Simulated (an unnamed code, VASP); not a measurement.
# TlH3 in two plane-wave programs, part 2 of 2

One calculation is typed for both programs; each brings its own data sets. How far apart do they land? The cell is generated by rule, not measured, and may not be a known phase. The cell is taken from a series of runs on this material, whose earlier steps may have relaxed, scaled, displaced or heated it; both programs get it as it stands.

VASP 6.6.1 and the unnamed code.

So far: Set-up; VASP: zone-centre phonons, PBEsol.

The structure was built from a prototype and need not be the compound's stable phase.

### Step 3. The unnamed code: zone-centre phonons, PBEsol

Level of this step: the unnamed code beside VASP: Kohn-Sham DFT, plane waves, PBEsol (unnamed code).

The unnamed code runs on its default PAW (the set named soft_2) files.

The same cell, functional, mesh and smearing now go to the unnamed code, which takes its cutoff from its data sets.

input.yaml reads:

```yaml
crystal:
  lattice:
    - [3.8956913668, 0.0, 0.0]
    - [0.0, 3.8956913668, 0.0]
    - [0.0, 0.0, 3.8956913668]
  atoms:
    - { symbol: Tl, position: [0.0, 0.0, 0.0] }
    - { symbol: H, position: [0.5, 0.0, 0.0] }
    - { symbol: H, position: [0.0, 0.5, 0.0] }
    - { symbol: H, position: [0.0, 0.0, 0.5] }
kpoints:
  mp_grid: { grid: [12, 12, 12] }
hamiltonian:
  xc: pbesol
scf:
  occupations: { method: methfessel_paxton, width: 0.2 }
output:
  eigenvalues: true
phonons:
  method: dfpt
  qmesh: [4, 4, 4]
  temperatures: { t_max: 1000, t_step: 50 }
  qpath:
    path:
      - [[0.0, 0.0, 0.0], [0.0, 0.5, 0.0], [0.5, 0.5, 0.0], [0.0, 0.0, 0.0], [0.5, 0.5, 0.5], [0.0, 0.5, 0.0]]
      - [[0.5, 0.5, 0.5], [0.5, 0.5, 0.0]]
    npoints: 10
```

On the command line:

```
> dft run input.yaml --threads 4 --pin off --max-ram 7168MiB --backend cpu --events-out ev --progress --plain --runs-dir out
```

Numbers of over 12 decimals in the logs are rounded to 6 here.

Log:

```text
Engine: dft, x86_64-unknown-linux-gnu
Pseudopotentials: kind: paw
Pseudopotential: Tl, paw, valence charge 13, recommended cutoff 420 eV (normal), Tl.paw
Pseudopotential: H, paw, valence charge 1, recommended cutoff 420 eV (normal), H.paw
Functional definition: PBEsol
  exchange = pbesol_x
  correlation = pbesol_c
Crystal: 4 atoms, lattice volume = 59.123 Å³
Basis set: ecut = 420 eV, 1189 PW (Γ), exchange–correlation on 54×54×54 points (8 copies of the dense FFT grid, shifted against one another)
Bands: 12, of which v1, the nominal top of the filled ones, is band 8 counted from 1 (7 counted from 0)
Symmetry: 48 space group operations
k-points: 84 of 1728
Non-local potential: Tl, projectors of the file, l = 0: 2, l = 1: 2, l = 2: 2, l = 3: 1
Non-local potential: H, projectors of the file, l = 0: 2, l = 1: 1
PAW form: soft (Blöchl's): semilocal exchange-correlation on the pseudo side does not see the compensation charge
PAW frozen core: Tl, regenerated for the run's functional, and the local potential with it (the file was generated under x = pbe(κ = 0.804, μ = 0.219515), c = pbe(β = 0.066725))
PAW one-centre angular grid: Tl, 590 points (default); XC on 64 Gauss nodes
PAW one-centre angular grid: H, 110 points (default); XC on 64 Gauss nodes
Initial density: superposition of atomic densities (neutral atoms: chi_scale 0, normalization atom), corrected by the library's trained network
Initial wavefunctions: pseudopotential atomic-orbital guess
Functional: x = pbesol(κ = 0.804, μ = 0.123457), c = pbesol(β = 0.046)
SCF iter   1: F=—  HF=-11340.495791 eV  |F-HF|=—  |Δ(HF+E_count)|=         —  Δρ=6.64e-3  dr2=1.58e-2  ethr=1.77e-3  ⟨swp⟩=5.3  Hψ=5942  notcnv=0
preconditioner: auto → none  [metal: Δε(μ)=0.020 eV  Ē_g=14.115 eV  σ=0.200 eV  W_gap=0.09  n_scr=6 (ndim 8)  ℏωp=19.3 eV  f_vac=0.172  D(μ)=0.37/eV (n_scr^D=0)  sad-step TF]
SCF iter   2: F=—  HF=-11340.493248 eV  |F-HF|=—  |Δ(HF+E_count)|=   2.54e-3  S|Δr|=    0.00e0  Δρ=3.39e-3  dr2=4.19e-3  ethr=9.87e-5  ⟨swp⟩=1.2  Hψ=1697  notcnv=0
SCF iter   3: F=—  HF=-11340.492392 eV  |F-HF|=—  |Δ(HF+E_count)|=   8.57e-4  S|Δr|=    0.00e0  Δρ=3.69e-4  dr2=9.37e-5  ethr=2.62e-5  ⟨swp⟩=2.6  Hψ=1425  notcnv=0
SCF iter   4: F=—  HF=-11340.492366 eV  |F-HF|=—  |Δ(HF+E_count)|=   2.51e-5  S|Δr|=    0.00e0  Δρ=1.07e-4  dr2=4.83e-6  ethr=5.85e-7  ⟨swp⟩=2.5  Hψ=1692  notcnv=0
SCF iter   5: F=—  HF=-11340.492380 eV  |F-HF|=—  |Δ(HF+E_count)|=   1.39e-5  S|Δr|=    0.00e0  Δρ=2.79e-5  dr2=4.26e-7  ethr=3.02e-8  ⟨swp⟩=2.1  Hψ=1312  notcnv=0
SCF iter   6: F=—  HF=-11340.492382 eV  |F-HF|=—  |Δ(HF+E_count)|=   2.10e-6  S|Δr|=    0.00e0  Δρ=6.64e-6  dr2=2.33e-8  ethr=2.66e-9  ⟨swp⟩=2.3  Hψ=1408  notcnv=0
SCF iter   7: F=—  HF=-11340.492382 eV  |F-HF|=—  |Δ(HF+E_count)|=   2.50e-9  S|Δr|=    0.00e0  Δρ=2.50e-7  dr2=3.04e-11  ethr=1.46e-10  ⟨swp⟩=2.0  Hψ=1580  notcnv=0
SCF iter   8: F=-11340.492382 eV  HF=-11340.492382 eV  |F-HF|=3.64e-12  |Δ(HF+E_count)|=  3.46e-11  S|Δr|=    0.00e0  Δρ=3.69e-8  dr2=6.63e-13  ethr=1.00e-12  ⟨swp⟩=6.2  Hψ=4391  notcnv=0
SCF 1 converged in 8 iterations: F = -11340.492382 eV  dr2 = 6.63e-13
  greatest PAW one-centre occupation: 0.961 electrons in one spin orbital (limit 2), on the Tl atom at site 0 (counted from 0), in its partial waves of l = 2
Initial density: read from a saved state, or passed on in memory by an earlier SCF of this step, an earlier step, the calling program or the single point that the run made first
iter 1 solved again at ethr=8.56e-8 eV; its pass at ethr=3.10e-3 eV (dr2=1.37e-5 eV) is discarded
SCF iter   1: F=—  HF=-11340.492381 eV  |F-HF|=—  |Δ(HF+E_count)|=         —  Δρ=2.86e-7  dr2=3.17e-11  ethr=8.56e-8  ⟨swp⟩=3.4  Hψ=9031  notcnv=0
eigensolver tolerance schedule: the retry pair's looser diagonalisation over-reported the residual by 432445.09 of it (diagonalisation noise at an unbounded share of the residual, at the tolerance the schedule requests for it); recorded, not acted on — ethr = c·dr2/N_el stays at c = 1.0e-1
preconditioner: auto → none  [metal: Δε(μ)=0.020 eV  Ē_g=14.090 eV  σ=0.200 eV  W_gap=0.08  n_scr=6 (ndim 8)  ℏωp=19.3 eV  f_vac=0.170  D(μ)=0.35/eV (n_scr^D=0)]
SCF iter   2: F=—  HF=-11340.492382 eV  |F-HF|=—  |Δ(HF+E_count)|=   1.28e-6  S|Δr|=    0.00e0  Δρ=1.82e-7  dr2=1.96e-11  ethr=1.00e-12  ⟨swp⟩=4.1  Hψ=2399  notcnv=0
SCF iter   3: F=-11340.492382 eV  HF=-11340.492382 eV  |F-HF|=1.82e-12  |Δ(HF+E_count)|=  3.64e-12  S|Δr|=    0.00e0  Δρ=1.01e-7  dr2=4.93e-12  ethr=1.00e-12  ⟨swp⟩=1.8  Hψ=3044  notcnv=0
SCF 2 converged in 3 iterations: F = -11340.492382 eV  dr2 = 4.93e-12
phonons: the bands overlap, so this run is a metal and interpolates without the dipole-dipole term. If the crystal is really an insulator or semiconductor, its LO-TO splitting is missing
NSCF: frozen V_eff on 84 k-points
WARN: eigensolver did not converge in 7 slots of this pass, the one above among them; of largest residual over every band (k=47): 1 band(s) unlocked (lowest unlocked band 11, counted from 0; max residual 1.30e-4 eV among the unlocked bands, 1.30e-4 eV over every band); of lowest unlocked band (k=17): band 11
NSCF: frozen V_eff on 343 k-points
[...]
DFPT response loops at q = (0, 0.25, -0.5) (fractional): mixed as the last ones told, above
NSCF: frozen V_eff on 686 k-points
DFPT response loops at q = (0, -0.5, -0.5) (fractional): mixed as the last ones told, above
NSCF: frozen V_eff on 3456 k-points
DFPT response loops at q = (0.25, 0.25, 0.25) (fractional): mixed as the last ones told, above
NSCF: frozen V_eff on 2016 k-points
DFPT response loops at q = (0.25, 0.25, -0.5) (fractional): mixed as the last ones told, above
NSCF: frozen V_eff on 1176 k-points
DFPT response loops at q = (0.25, -0.5, -0.5) (fractional): mixed as the last ones told, above
NSCF: frozen V_eff on 686 k-points
DFPT response loops at q = (-0.5, -0.5, -0.5) (fractional): mixed as the last ones told, above
SCF converged after 8 iterations
Stability not checked: this state was not tested for a lower state beside it, because cold or Methfessel-Paxton smearing, or corrected tetrahedra, fill the levels in a way that the test cannot read (fill_not_monotonic; see scf.lower_state_search)
Free energy (F): -11340.492382 eV
Harris-Foulkes:  -11340.492382 eV  (|F-HF|=3.64e-12)
Internal energy: -11340.493624 eV  (E = F + TS)
E sigma→0 (E₀):  -11340.492693 eV
Entropy (-TS):   0.001242 eV (0.310 meV/atom)
Fermi energy:    3.367928 eV
--- Per-component energies (eV) ---
  E_band       = -87.733278
  E_kinetic    = 374.070394
  E_local      = -1350.131359  (includes V_loc(G=0)·N_el)
  E_nonlocal   = 322.557041
  E_hartree    = 510.185626
  E_xc         = -252.618547
  E_vxc        = -173.654928  (∫ρ·V_xc dr)
  E_paw        = -10022.377786  (= ΣΔE_a)
  E_vpaw       = -280.942440  (= ΣTr[D̂ρ^β])
  E_aug_tail   = -0.003222  (compensation charges beyond the density's cutoff)
  E_ewald      = -922.214036
  E_core_change = 0.038265  (= ΣΔE_core)
  E_smearing   = 0.001242  (= −TS)
  E_closure    = -0.000000  (closes the sum)
  Σ components = -11340.492382   (vs F -11340.492382, Δ=0.00e0)
--- Band table (eV; the first three rows and the last of 84) ---
  k-point 0: bands = [... 4 lower, -7.8271, -6.3569, 4.1519, 4.1519, 6.9637, 6.9637, 6.9637, 9.5266]
  k-point 1: bands = [... 4 lower, -7.8268, -6.2997, 3.5433, 4.1660, 7.0235, 7.0235, 7.1982, 10.0131]
  k-point 2: bands = [... 4 lower, -7.8260, -6.1244, 2.3162, 4.2046, 7.1945, 7.1945, 7.5262, 11.2362]
  k-point 83: bands = [... 4 lower, -7.9424, -1.0369, -0.6951, -0.6951, -0.6951, 9.0378, 9.0378, 9.0378]
--- Phonons (Γ-DFPT): 3 representative perturbations + reference (Σ response iterations 11) ---
  ASR residual: 3.514e-5 → 0.000e0 eV/Å²; symmetrization residual: 7.819e-7 eV/Å²
  ASR residual per site (eV/Å²): 3.51e-5 1.93e-5 1.93e-5 1.93e-5
  Γ frequencies (cm⁻¹): 0.00 0.00 0.00 429.55 429.55 429.55 438.68 438.68 438.68 1441.56 1441.56 1441.56
--- Phonons (arbitrary-q DFPT): 10 irreducible q on the 4×4×4 mesh ---
  q = [0.0000, 0.0000, 0.0000] (star 1, of the zone-centre solve; hermiticity 2.13e-7, symmetrization 4.96e-13): -0.00 -0.00 0.00 429.55 429.55 429.55 438.68 438.68 438.68 1441.56 1441.56 1441.56
  q = [0.0000, 0.0000, 0.2500] (star 6, 7 solved perturbations in 3612 linear systems a pass and spin channel, the states on 588 of 1728 k-point pairs; hermiticity 2.20e-7, symmetrization 1.25e-13): 22.36 22.36 81.15 324.16 428.95 437.54 437.54 477.63 477.63 1186.09 1431.01 1431.01
  q = [0.0000, 0.0000, -0.5000] (star 3, 7 solved perturbations in 2107 linear systems a pass and spin channel, the states on 343 of 1728 k-point pairs; hermiticity 1.79e-7, symmetrization 2.32e-13): 29.24 29.24 120.30 441.61 441.61 481.94 515.95 515.95 598.98 968.20 1421.03 1421.03
  q = [0.0000, 0.2500, 0.2500] (star 12, 7 solved perturbations in 6132 linear systems a pass and spin channel, the states on 1008 of 1728 k-point pairs; hermiticity 2.08e-7, symmetrization 1.31e-13): 30.66 78.28 89.42 291.35 394.01 414.63 474.09 498.03 581.33 1135.28 1247.90 1420.01
  q = [0.0000, 0.2500, -0.5000] (star 12, 12 solved perturbations on 588 of 1728 k-point pairs; hermiticity 1.22e-7, symmetrization 3.24e-14): 35.33 87.11 119.70 351.03 381.10 487.42 518.08 539.53 630.99 896.97 1188.64 1410.01
  q = [0.0000, -0.5000, -0.5000] (star 3, 7 solved perturbations in 2107 linear systems a pass and spin channel, the states on 343 of 1728 k-point pairs; hermiticity 1.42e-7, symmetrization 4.73e-13): 38.72 119.64 119.64 250.98 520.82 520.82 538.78 538.78 623.46 919.18 1094.31 1399.35
  q = [0.2500, 0.2500, 0.2500] (star 8, 3 solved perturbations in 3600 linear systems a pass and spin channel, the states on 1728 of 1728 k-point pairs; hermiticity 1.86e-7, symmetrization 1.02e-12): 82.07 82.07 93.46 283.95 283.95 370.86 582.84 582.84 590.14 1113.51 1113.51 1302.51
  q = [0.2500, 0.2500, -0.5000] (star 12, 7 solved perturbations in 6132 linear systems a pass and spin channel, the states on 1008 of 1728 k-point pairs; hermiticity 1.29e-7, symmetrization 2.85e-13): 85.58 90.76 119.30 306.98 335.18 384.11 574.56 618.91 632.02 873.97 1070.44 1259.02
  q = [0.2500, -0.5000, -0.5000] (star 6, 7 solved perturbations in 3612 linear systems a pass and spin channel, the states on 588 of 1728 k-point pairs; hermiticity 1.07e-7, symmetrization 2.78e-13): 89.48 119.81 119.81 250.92 362.04 362.04 625.62 627.64 627.64 923.33 933.94 1258.55
  q = [-0.5000, -0.5000, -0.5000] (star 1, 3 solved perturbations in 735 linear systems a pass and spin channel, the states on 343 of 1728 k-point pairs; hermiticity 1.16e-14, symmetrization 1.73e-12): 123.27 123.27 123.27 250.96 250.96 250.96 636.95 636.95 636.95 914.05 914.05 1276.93
  sum rule: each row above includes the acoustic sum rule's correction from the zone centre's row sums; it moved no ω² by more than (2.28 cm⁻¹)²
  mesh force constants: q→R imaginary residual 1.08e-48; ASR residual 3.514e-5 → 0.000e0 eV/Å²; symmetrization residual 4.441e-15 eV/Å²
  interpolated dispersion: 62 rows × 12 modes
  density of states and harmonic sums: on the 16×16×16 q-mesh, interpolated from the force constants of a 4×4×4 supercell (no non-analytic term)
  largest difference from the sums on the solved wave vectors: F 4.68e-3 eV, S 8.66e-6 and C_V 3.96e-6 eV/K
  zero-point energy: 0.407337 eV/cell   skipped modes (ω ≤ 0): 3   left out of the sums: 6.10e-5 of the cell's modes: C_V's classical limit lies that fraction below 3 k_B per atom; for a crystal, a wire or a layer, F and S can be off by more, and a phonons.interpolated_qmesh denser along its periods is the remedy for the sampling
```

The job ended after 4.2 min (4 threads of Intel Xeon 6975P-C (Granite Rapids), shared host; peak memory 2.6 GiB).

### Step 4. Comparison

Known differences besides the potentials themselves: VASP's run holds the zone centre alone; the cutoff is 420 eV in the unnamed code and 500 eV in VASP; the unnamed code makes its cores anew for this functional, VASP keeps those of its PBE data sets. Total energies have different zeros and are not compared.

Compared:

```
                  quantity  unnamed   VASP  difference
optical mode 1 to 3 (cm⁻¹)   429.6   430.8     -0.29 %
optical mode 4 to 6 (cm⁻¹)   438.7   441.1     -0.55 %
optical mode 7 to 9 (cm⁻¹)  1441.6  1444.2     -0.18 %
```

Modes are paired by rising frequency, not by their patterns, so a pair may set unlike modes beside each other; they are those without the splitting of longitudinal modes.

### Step 5. What came out

```
r.m.s. difference of the optical zone-centre modes, each program's sorted by frequency (zone-centre phonons, PBEsol) : 2.2 cm⁻¹
difference in optical mode 4 to 6 (zone-centre phonons, PBEsol)                                                      : -0.5 %
```

The r.m.s. difference of the optical zone-centre modes, each program's sorted by frequency is 2.2 cm⁻¹ (zone-centre phonons, PBEsol). Among the rows given in per cent, the largest difference of the zone-centre phonons, PBEsol pair is in optical mode 4 to 6, -0.5 %. How closely two codes agree says nothing of how well the functional describes the real material.

[Lines on the potential files, build, host, timing and source positions are cut from VASP's logs without a mark.]

[Logs are printed without paths, hosts, clocks, repeated set-up lines and the standing remarks that a program may print on its own settings, such as how far it seeks lower states.]

[Hosts, paths, dates, database ids (printed as entryN), source tags and the programs' standing remarks are cut or masked in the printed files.]

[VASP runs that did not converge can be left out without a line of their own.]
